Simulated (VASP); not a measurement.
Given:

```yaml
crystal:
  lattice:
    - [1.81581, -3.14508, 0.00000]
    - [1.81581, 3.14508, 0.00000]
    - [0.00000, 0.00000, 5.49586]
  atoms:
    - { symbol: Mn, position: [0.00000, 0.00000, 0.50000], spin: 3.0 }
    - { symbol: Mn, position: [0.00000, 0.00000, 0.00000], spin: 3.0 }
    - { symbol: As, position: [0.33333, 0.66667, 0.25000], spin: -0.1 }
    - { symbol: As, position: [0.66667, 0.33333, 0.75000], spin: -0.1 }
```

These are TPSS meta-GGA, VASP's PBE PAW potentials (set 64) (plane waves; VASP) values and carry that method's errors. Run with 520 eV cut-off, 9×9×5 Γ-centred mesh, first-order Methfessel-Paxton smearing of 0.10 eV, potentials Mn_pv As.

**Question.** Predict the cell moment, energy per atom (σ→0), band gap (on the k-mesh) with the smallest direct gap where there is one.

**Answer.** 
- band gap (on the k-mesh): none (metal, semimetal or under 0.01 eV)
- cell moment: 5.72 μB
- energy per atom (σ→0): -14871 meV/atom

**Question.** Give the moment on each site (PAW-sphere projection).

**Answer.** 
```
site  moment (μB)
----  -----------
Mn1          2.96
Mn2          2.96
As3         -0.13
As4         -0.13
```

Total energies compare only between runs with the same potentials, cut-off and functional.

The compound is MnAs in the NiAs type structure. It was relaxed first, which changed the volume by -8 %. The start is the result of an earlier pass.
